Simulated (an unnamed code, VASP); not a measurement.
# InGaAs2: VASP beside the unnamed code

Aim: how closely do two programs agree when they are given the same cell, functional and k mesh? The cell is generated by rule, not measured, and may not be a known phase. The cell is taken from a series of runs on this material, whose earlier steps may have relaxed, scaled, displaced or heated it; both programs get it as it stands.

Calculated with the unnamed code; plane waves, with VASP 6.6.1 beside it; LDA.

The structure was built from a prototype and need not be the compound's stable phase.

### Step 1. Starting point

Symmetry: P-4m2, No. 115, tetragonal system. Conventional cell: a = 4.100 Å, b = 4.100 Å, c = 5.850 Å, α = 90.00°, β = 90.00°, γ = 90.00°. Nearest to In lie 4 As at 2.59 Å. Nearest to As lie 2 Ga at 2.45 Å and 2 In at 2.59 Å. Nearest to Ga lie 4 As at 2.45 Å. Farther neighbours are not listed.

### Step 2. VASP: relaxation of cell and atoms, LDA, pair 1

The relaxed volume is the usual yardstick between codes: in a stiff, nearly cubic crystal its relative difference is about their pressure difference at one cell divided by the bulk modulus.

Lines of VASP's logs that name or quote its potential files are left out.

Contents of INCAR:

```
SYSTEM = InGaAs2
PREC = Accurate
ENCUT = 500
EDIFF = 1E-07
NELM = 120
ISMEAR = 0
SIGMA = 0.01
LREAL = .FALSE.
ALGO = Normal
GGA = CA
NBANDS = 24
LORBIT = 11
LWAVE = .FALSE.
LCHARG = .FALSE.
ISIF = 3
ISYM = 2
IBRION = 2
NSW = 80
EDIFFG = -0.005
LASPH = .TRUE.
GGA_COMPAT = .FALSE.
NELMIN = 4
EFERMI = MIDGAP
KPAR = 2
```

Contents of POSCAR:

```
InGaAs2
1.0
    4.0998410000      0.0000000000      0.0000000000
    0.0000000000      4.0998410000      0.0000000000
    0.0000000000      0.0000000000      5.8501830000
In As Ga
1 2 1
Direct
    0.0000000000      0.0000000000      0.0000000000
    0.5000001220      0.0000000000      0.2698602762
    0.0000000000      0.5000001220      0.7301397238
    0.5000001220      0.5000001220      0.5000000855
```

Contents of KPOINTS:

```
Points of the shifted mesh
320
Reciprocal
 0.0625000000  0.0625000000  0.1000000000 1
 0.0625000000  0.0625000000  0.3000000000 1
 0.0625000000  0.0625000000  0.5000000000 1
 0.0625000000  0.0625000000  0.7000000000 1
 0.0625000000  0.0625000000  0.9000000000 1
 0.0625000000  0.1875000000  0.1000000000 1
 0.0625000000  0.1875000000  0.3000000000 1
 0.0625000000  0.1875000000  0.5000000000 1
 0.0625000000  0.1875000000  0.7000000000 1
 0.0625000000  0.1875000000  0.9000000000 1
 0.0625000000  0.3125000000  0.1000000000 1
 0.0625000000  0.3125000000  0.3000000000 1
 0.0625000000  0.3125000000  0.5000000000 1
 0.0625000000  0.3125000000  0.7000000000 1
 0.0625000000  0.3125000000  0.9000000000 1
 0.0625000000  0.4375000000  0.1000000000 1
 0.0625000000  0.4375000000  0.3000000000 1
 0.0625000000  0.4375000000  0.5000000000 1
 0.0625000000  0.4375000000  0.7000000000 1
 0.0625000000  0.4375000000  0.9000000000 1
 0.0625000000  0.5625000000  0.1000000000 1
 0.0625000000  0.5625000000  0.3000000000 1
 0.0625000000  0.5625000000  0.5000000000 1
 0.0625000000  0.5625000000  0.7000000000 1
 0.0625000000  0.5625000000  0.9000000000 1
 0.0625000000  0.6875000000  0.1000000000 1
 0.0625000000  0.6875000000  0.3000000000 1
 0.0625000000  0.6875000000  0.5000000000 1
 0.0625000000  0.6875000000  0.7000000000 1
 0.0625000000  0.6875000000  0.9000000000 1
 0.0625000000  0.8125000000  0.1000000000 1
 0.0625000000  0.8125000000  0.3000000000 1
 0.0625000000  0.8125000000  0.5000000000 1
 0.0625000000  0.8125000000  0.7000000000 1
 0.0625000000  0.8125000000  0.9000000000 1
 0.0625000000  0.9375000000  0.1000000000 1
 0.0625000000  0.9375000000  0.3000000000 1
 0.0625000000  0.9375000000  0.5000000000 1
 0.0625000000  0.9375000000  0.7000000000 1
 0.0625000000  0.9375000000  0.9000000000 1
 0.1875000000  0.0625000000  0.1000000000 1
 0.1875000000  0.0625000000  0.3000000000 1
 0.1875000000  0.0625000000  0.5000000000 1
 0.1875000000  0.0625000000  0.7000000000 1
 0.1875000000  0.0625000000  0.9000000000 1
 0.1875000000  0.1875000000  0.1000000000 1
 0.1875000000  0.1875000000  0.3000000000 1
 0.1875000000  0.1875000000  0.5000000000 1
 0.1875000000  0.1875000000  0.7000000000 1
 0.1875000000  0.1875000000  0.9000000000 1
 0.1875000000  0.3125000000  0.1000000000 1
 0.1875000000  0.3125000000  0.3000000000 1
 0.1875000000  0.3125000000  0.5000000000 1
 0.1875000000  0.3125000000  0.7000000000 1
 0.1875000000  0.3125000000  0.9000000000 1
 0.1875000000  0.4375000000  0.1000000000 1
 0.1875000000  0.4375000000  0.3000000000 1
 0.1875000000  0.4375000000  0.5000000000 1
 0.1875000000  0.4375000000  0.7000000000 1
 0.1875000000  0.4375000000  0.9000000000 1
 0.1875000000  0.5625000000  0.1000000000 1
 0.1875000000  0.5625000000  0.3000000000 1
 0.1875000000  0.5625000000  0.5000000000 1
 0.1875000000  0.5625000000  0.7000000000 1
 0.1875000000  0.5625000000  0.9000000000 1
 0.1875000000  0.6875000000  0.1000000000 1
 0.1875000000  0.6875000000  0.3000000000 1
 0.1875000000  0.6875000000  0.5000000000 1
 0.1875000000  0.6875000000  0.7000000000 1
 0.1875000000  0.6875000000  0.9000000000 1
 0.1875000000  0.8125000000  0.1000000000 1
 0.1875000000  0.8125000000  0.3000000000 1
 0.1875000000  0.8125000000  0.5000000000 1
 0.1875000000  0.8125000000  0.7000000000 1
 0.1875000000  0.8125000000  0.9000000000 1
 0.1875000000  0.9375000000  0.1000000000 1
 0.1875000000  0.9375000000  0.3000000000 1
 0.1875000000  0.9375000000  0.5000000000 1
 0.1875000000  0.9375000000  0.7000000000 1
 0.1875000000  0.9375000000  0.9000000000 1
 0.3125000000  0.0625000000  0.1000000000 1
 0.3125000000  0.0625000000  0.3000000000 1
 0.3125000000  0.0625000000  0.5000000000 1
 0.3125000000  0.0625000000  0.7000000000 1
 0.3125000000  0.0625000000  0.9000000000 1
 0.3125000000  0.1875000000  0.1000000000 1
 0.3125000000  0.1875000000  0.3000000000 1
 0.3125000000  0.1875000000  0.5000000000 1
 0.3125000000  0.1875000000  0.7000000000 1
 0.3125000000  0.1875000000  0.9000000000 1
 0.3125000000  0.3125000000  0.1000000000 1
 0.3125000000  0.3125000000  0.3000000000 1
 0.3125000000  0.3125000000  0.5000000000 1
 0.3125000000  0.3125000000  0.7000000000 1
 0.3125000000  0.3125000000  0.9000000000 1
 0.3125000000  0.4375000000  0.1000000000 1
 0.3125000000  0.4375000000  0.3000000000 1
 0.3125000000  0.4375000000  0.5000000000 1
 0.3125000000  0.4375000000  0.7000000000 1
 0.3125000000  0.4375000000  0.9000000000 1
 0.3125000000  0.5625000000  0.1000000000 1
 0.3125000000  0.5625000000  0.3000000000 1
 0.3125000000  0.5625000000  0.5000000000 1
 0.3125000000  0.5625000000  0.7000000000 1
 0.3125000000  0.5625000000  0.9000000000 1
 0.3125000000  0.6875000000  0.1000000000 1
 0.3125000000  0.6875000000  0.3000000000 1
 0.3125000000  0.6875000000  0.5000000000 1
 0.3125000000  0.6875000000  0.7000000000 1
 0.3125000000  0.6875000000  0.9000000000 1
 0.3125000000  0.8125000000  0.1000000000 1
 0.3125000000  0.8125000000  0.3000000000 1
 0.3125000000  0.8125000000  0.5000000000 1
 0.3125000000  0.8125000000  0.7000000000 1
 0.3125000000  0.8125000000  0.9000000000 1
 0.3125000000  0.9375000000  0.1000000000 1
 0.3125000000  0.9375000000  0.3000000000 1
 0.3125000000  0.9375000000  0.5000000000 1
 0.3125000000  0.9375000000  0.7000000000 1
 0.3125000000  0.9375000000  0.9000000000 1
 0.4375000000  0.0625000000  0.1000000000 1
 0.4375000000  0.0625000000  0.3000000000 1
 0.4375000000  0.0625000000  0.5000000000 1
 0.4375000000  0.0625000000  0.7000000000 1
 0.4375000000  0.0625000000  0.9000000000 1
 0.4375000000  0.1875000000  0.1000000000 1
 0.4375000000  0.1875000000  0.3000000000 1
 0.4375000000  0.1875000000  0.5000000000 1
 0.4375000000  0.1875000000  0.7000000000 1
 0.4375000000  0.1875000000  0.9000000000 1
 0.4375000000  0.3125000000  0.1000000000 1
 0.4375000000  0.3125000000  0.3000000000 1
 0.4375000000  0.3125000000  0.5000000000 1
 0.4375000000  0.3125000000  0.7000000000 1
 0.4375000000  0.3125000000  0.9000000000 1
 0.4375000000  0.4375000000  0.1000000000 1
 0.4375000000  0.4375000000  0.3000000000 1
 0.4375000000  0.4375000000  0.5000000000 1
 0.4375000000  0.4375000000  0.7000000000 1
 0.4375000000  0.4375000000  0.9000000000 1
 0.4375000000  0.5625000000  0.1000000000 1
 0.4375000000  0.5625000000  0.3000000000 1
 0.4375000000  0.5625000000  0.5000000000 1
 0.4375000000  0.5625000000  0.7000000000 1
 0.4375000000  0.5625000000  0.9000000000 1
 0.4375000000  0.6875000000  0.1000000000 1
 0.4375000000  0.6875000000  0.3000000000 1
 0.4375000000  0.6875000000  0.5000000000 1
 0.4375000000  0.6875000000  0.7000000000 1
 0.4375000000  0.6875000000  0.9000000000 1
 0.4375000000  0.8125000000  0.1000000000 1
 0.4375000000  0.8125000000  0.3000000000 1
 0.4375000000  0.8125000000  0.5000000000 1
 0.4375000000  0.8125000000  0.7000000000 1
 0.4375000000  0.8125000000  0.9000000000 1
 0.4375000000  0.9375000000  0.1000000000 1
 0.4375000000  0.9375000000  0.3000000000 1
 0.4375000000  0.9375000000  0.5000000000 1
 0.4375000000  0.9375000000  0.7000000000 1
 0.4375000000  0.9375000000  0.9000000000 1
 0.5625000000  0.0625000000  0.1000000000 1
 0.5625000000  0.0625000000  0.3000000000 1
 0.5625000000  0.0625000000  0.5000000000 1
 0.5625000000  0.0625000000  0.7000000000 1
 0.5625000000  0.0625000000  0.9000000000 1
 0.5625000000  0.1875000000  0.1000000000 1
 0.5625000000  0.1875000000  0.3000000000 1
 0.5625000000  0.1875000000  0.5000000000 1
 0.5625000000  0.1875000000  0.7000000000 1
 0.5625000000  0.1875000000  0.9000000000 1
 0.5625000000  0.3125000000  0.1000000000 1
 0.5625000000  0.3125000000  0.3000000000 1
 0.5625000000  0.3125000000  0.5000000000 1
 0.5625000000  0.3125000000  0.7000000000 1
 0.5625000000  0.3125000000  0.9000000000 1
 0.5625000000  0.4375000000  0.1000000000 1
 0.5625000000  0.4375000000  0.3000000000 1
 0.5625000000  0.4375000000  0.5000000000 1
 0.5625000000  0.4375000000  0.7000000000 1
 0.5625000000  0.4375000000  0.9000000000 1
 0.5625000000  0.5625000000  0.1000000000 1
 0.5625000000  0.5625000000  0.3000000000 1
 0.5625000000  0.5625000000  0.5000000000 1
 0.5625000000  0.5625000000  0.7000000000 1
 0.5625000000  0.5625000000  0.9000000000 1
 0.5625000000  0.6875000000  0.1000000000 1
 0.5625000000  0.6875000000  0.3000000000 1
 0.5625000000  0.6875000000  0.5000000000 1
 0.5625000000  0.6875000000  0.7000000000 1
 0.5625000000  0.6875000000  0.9000000000 1
 0.5625000000  0.8125000000  0.1000000000 1
 0.5625000000  0.8125000000  0.3000000000 1
 0.5625000000  0.8125000000  0.5000000000 1
 0.5625000000  0.8125000000  0.7000000000 1
 0.5625000000  0.8125000000  0.9000000000 1
 0.5625000000  0.9375000000  0.1000000000 1
 0.5625000000  0.9375000000  0.3000000000 1
 0.5625000000  0.9375000000  0.5000000000 1
 0.5625000000  0.9375000000  0.7000000000 1
 0.5625000000  0.9375000000  0.9000000000 1
 0.6875000000  0.0625000000  0.1000000000 1
 0.6875000000  0.0625000000  0.3000000000 1
 0.6875000000  0.0625000000  0.5000000000 1
 0.6875000000  0.0625000000  0.7000000000 1
 0.6875000000  0.0625000000  0.9000000000 1
 0.6875000000  0.1875000000  0.1000000000 1
 0.6875000000  0.1875000000  0.3000000000 1
 0.6875000000  0.1875000000  0.5000000000 1
 0.6875000000  0.1875000000  0.7000000000 1
 0.6875000000  0.1875000000  0.9000000000 1
 0.6875000000  0.3125000000  0.1000000000 1
 0.6875000000  0.3125000000  0.3000000000 1
 0.6875000000  0.3125000000  0.5000000000 1
 0.6875000000  0.3125000000  0.7000000000 1
 0.6875000000  0.3125000000  0.9000000000 1
 0.6875000000  0.4375000000  0.1000000000 1
 0.6875000000  0.4375000000  0.3000000000 1
 0.6875000000  0.4375000000  0.5000000000 1
 0.6875000000  0.4375000000  0.7000000000 1
 0.6875000000  0.4375000000  0.9000000000 1
 0.6875000000  0.5625000000  0.1000000000 1
 0.6875000000  0.5625000000  0.3000000000 1
 0.6875000000  0.5625000000  0.5000000000 1
 0.6875000000  0.5625000000  0.7000000000 1
 0.6875000000  0.5625000000  0.9000000000 1
 0.6875000000  0.6875000000  0.1000000000 1
 0.6875000000  0.6875000000  0.3000000000 1
 0.6875000000  0.6875000000  0.5000000000 1
 0.6875000000  0.6875000000  0.7000000000 1
 0.6875000000  0.6875000000  0.9000000000 1
 0.6875000000  0.8125000000  0.1000000000 1
 0.6875000000  0.8125000000  0.3000000000 1
 0.6875000000  0.8125000000  0.5000000000 1
 0.6875000000  0.8125000000  0.7000000000 1
 0.6875000000  0.8125000000  0.9000000000 1
 0.6875000000  0.9375000000  0.1000000000 1
 0.6875000000  0.9375000000  0.3000000000 1
 0.6875000000  0.9375000000  0.5000000000 1
 0.6875000000  0.9375000000  0.7000000000 1
 0.6875000000  0.9375000000  0.9000000000 1
 0.8125000000  0.0625000000  0.1000000000 1
 0.8125000000  0.0625000000  0.3000000000 1
 0.8125000000  0.0625000000  0.5000000000 1
 0.8125000000  0.0625000000  0.7000000000 1
 0.8125000000  0.0625000000  0.9000000000 1
 0.8125000000  0.1875000000  0.1000000000 1
 0.8125000000  0.1875000000  0.3000000000 1
 0.8125000000  0.1875000000  0.5000000000 1
 0.8125000000  0.1875000000  0.7000000000 1
 0.8125000000  0.1875000000  0.9000000000 1
 0.8125000000  0.3125000000  0.1000000000 1
 0.8125000000  0.3125000000  0.3000000000 1
 0.8125000000  0.3125000000  0.5000000000 1
 0.8125000000  0.3125000000  0.7000000000 1
 0.8125000000  0.3125000000  0.9000000000 1
 0.8125000000  0.4375000000  0.1000000000 1
 0.8125000000  0.4375000000  0.3000000000 1
 0.8125000000  0.4375000000  0.5000000000 1
 0.8125000000  0.4375000000  0.7000000000 1
 0.8125000000  0.4375000000  0.9000000000 1
 0.8125000000  0.5625000000  0.1000000000 1
 0.8125000000  0.5625000000  0.3000000000 1
 0.8125000000  0.5625000000  0.5000000000 1
 0.8125000000  0.5625000000  0.7000000000 1
 0.8125000000  0.5625000000  0.9000000000 1
 0.8125000000  0.6875000000  0.1000000000 1
 0.8125000000  0.6875000000  0.3000000000 1
 0.8125000000  0.6875000000  0.5000000000 1
 0.8125000000  0.6875000000  0.7000000000 1
 0.8125000000  0.6875000000  0.9000000000 1
 0.8125000000  0.8125000000  0.1000000000 1
 0.8125000000  0.8125000000  0.3000000000 1
 0.8125000000  0.8125000000  0.5000000000 1
 0.8125000000  0.8125000000  0.7000000000 1
 0.8125000000  0.8125000000  0.9000000000 1
 0.8125000000  0.9375000000  0.1000000000 1
 0.8125000000  0.9375000000  0.3000000000 1
 0.8125000000  0.9375000000  0.5000000000 1
 0.8125000000  0.9375000000  0.7000000000 1
 0.8125000000  0.9375000000  0.9000000000 1
 0.9375000000  0.0625000000  0.1000000000 1
 0.9375000000  0.0625000000  0.3000000000 1
 0.9375000000  0.0625000000  0.5000000000 1
 0.9375000000  0.0625000000  0.7000000000 1
 0.9375000000  0.0625000000  0.9000000000 1
 0.9375000000  0.1875000000  0.1000000000 1
 0.9375000000  0.1875000000  0.3000000000 1
 0.9375000000  0.1875000000  0.5000000000 1
 0.9375000000  0.1875000000  0.7000000000 1
 0.9375000000  0.1875000000  0.9000000000 1
 0.9375000000  0.3125000000  0.1000000000 1
 0.9375000000  0.3125000000  0.3000000000 1
 0.9375000000  0.3125000000  0.5000000000 1
 0.9375000000  0.3125000000  0.7000000000 1
 0.9375000000  0.3125000000  0.9000000000 1
 0.9375000000  0.4375000000  0.1000000000 1
 0.9375000000  0.4375000000  0.3000000000 1
 0.9375000000  0.4375000000  0.5000000000 1
 0.9375000000  0.4375000000  0.7000000000 1
 0.9375000000  0.4375000000  0.9000000000 1
 0.9375000000  0.5625000000  0.1000000000 1
 0.9375000000  0.5625000000  0.3000000000 1
 0.9375000000  0.5625000000  0.5000000000 1
 0.9375000000  0.5625000000  0.7000000000 1
 0.9375000000  0.5625000000  0.9000000000 1
 0.9375000000  0.6875000000  0.1000000000 1
 0.9375000000  0.6875000000  0.3000000000 1
 0.9375000000  0.6875000000  0.5000000000 1
 0.9375000000  0.6875000000  0.7000000000 1
 0.9375000000  0.6875000000  0.9000000000 1
 0.9375000000  0.8125000000  0.1000000000 1
 0.9375000000  0.8125000000  0.3000000000 1
 0.9375000000  0.8125000000  0.5000000000 1
 0.9375000000  0.8125000000  0.7000000000 1
 0.9375000000  0.8125000000  0.9000000000 1
 0.9375000000  0.9375000000  0.1000000000 1
 0.9375000000  0.9375000000  0.3000000000 1
 0.9375000000  0.9375000000  0.5000000000 1
 0.9375000000  0.9375000000  0.7000000000 1
 0.9375000000  0.9375000000  0.9000000000 1
```

PAW data sets: In_d, As and Ga_d (LDA family, release 64).

Run with:

```sh
mpirun -np 2 vasp_std
```

Numbers of over 12 decimals in the logs are rounded to 6 here.

Output:

```text
[banner, memory and clock lines left out]
running    2 mpi-ranks, on    1 nodes
 distrk:  each k-point on    1 cores,    2 groups
 distr:  one band on    1 cores,    1 groups

 POSCAR found type information on POSCAR InAsGa
 POSCAR found :  3 types and       4 ions
 LDA part: xc-table for (Slater(with rela. corr.)+CA(PZ))
 , standard interpolation
 POSCAR, INCAR and KPOINTS ok, starting setup
 FFT: planning ... GRIDC
 FFT: planning ... GRID_SOFT
 FFT: planning ... GRID
 WAVECAR not read
 entering main loop
       N       E                     dE             d eps       ncg     rms          rms(c)
DAV:   1     0.267988152781E+03    0.26799E+03   -0.16484E+04 15400   0.183E+03
DAV:   2     0.982546121233E+01   -0.25816E+03   -0.25166E+03 16552   0.433E+02
DAV:   3    -0.181742395252E+02   -0.28000E+02   -0.27769E+02 19304   0.136E+02
DAV:   4    -0.191100373541E+02   -0.93580E+00   -0.93505E+00 18088   0.272E+01
DAV:   5    -0.191500547020E+02   -0.40017E-01   -0.40013E-01 23952   0.495E+00    0.577E+00
DAV:   6    -0.186790862773E+02    0.47097E+00   -0.79446E-01 21240   0.130E+01    0.327E+00
DAV:   7    -0.186020436492E+02    0.77043E-01   -0.35422E-01 24128   0.399E+00    0.768E-01
DAV:   8    -0.185955720185E+02    0.64716E-02   -0.41147E-02 19576   0.251E+00    0.375E-01
DAV:   9    -0.185950736348E+02    0.49838E-03   -0.32035E-03 21888   0.811E-01    0.171E-01
DAV:  10    -0.185951382751E+02   -0.64640E-04   -0.35330E-04 23856   0.165E-01    0.807E-02
DAV:  11    -0.185951391828E+02   -0.90773E-06   -0.16710E-04 22104   0.205E-01    0.540E-02
DAV:  12    -0.185951330542E+02    0.61287E-05   -0.23887E-05 20760   0.571E-02    0.103E-02
DAV:  13    -0.185951332662E+02   -0.21207E-06   -0.27046E-06 19112   0.944E-03    0.301E-03
DAV:  14    -0.185951333091E+02   -0.42884E-07   -0.33550E-07 15336   0.525E-03
   1 F= -.18595133E+02 E0= -.18595133E+02  d E =-.185951E+02
[...]
2 F= -.18595341E+02 E0= -.18595341E+02  d E =-.207451E-03
[...]
3 F= -.18595379E+02 E0= -.18595379E+02  d E =-.245893E-03
[...]
4 F= -.18595379E+02 E0= -.18595379E+02  d E =-.245719E-03
 curvature:  -0.27 expect dE=-0.145E-05 dE for cont linesearch -0.681E-06
 ZBRENT: accuracy reached
 trial: gam= 0.00000 g(F)=  0.260E-05 g(S)=  0.271E-05 ort =-0.403E-04 (trialstep = 0.947E+00)
 search vector abs. value=  0.531E-05
 bond charge predicted
       N       E                     dE             d eps       ncg     rms          rms(c)
DAV:   1    -0.185954074626E+02   -0.28424E-04   -0.61323E-04 20064   0.388E-01    0.331E-02
DAV:   2    -0.185953853229E+02    0.22140E-04   -0.58607E-05 20056   0.139E-01    0.132E-02
DAV:   3    -0.185953805907E+02    0.47322E-05   -0.11123E-05 20480   0.537E-02    0.546E-03
DAV:   4    -0.185953803972E+02    0.19349E-06   -0.11802E-06 17000   0.111E-02    0.365E-03
DAV:   5    -0.185953802224E+02    0.17485E-06   -0.63632E-08 10336   0.349E-03    0.982E-04
DAV:   6    -0.185953802144E+02    0.79935E-08   -0.39491E-08  8864   0.268E-03
   5 F= -.18595380E+02 E0= -.18595380E+02  d E =-.118636E-05
 trial-energy change:   -0.000001  1 .order   -0.000002   -0.000005    0.000001
 step:   0.6132(harm=  0.7571)  dis= 0.00015  next Energy=   -18.595380 (dE=-0.144E-05)
 reached required accuracy - stopping structural energy minimisation
```

Hardware: 2 MPI ranks of AMD EPYC 7R43 (Zen 3), shared host.

(Continued in part 2 of 3.)

[Lines on the potential files, build, host, timing and source positions are cut from VASP's logs without a mark.]

[Logs are printed without paths, hosts, clocks, repeated set-up lines and the standing remarks that a program may print on its own settings, such as how far it seeks lower states.]

[Hosts, paths, dates, database ids (printed as entryN), source tags and the programs' standing remarks are cut or masked in the printed files.]

[VASP runs that did not converge can be left out without a line of their own.]
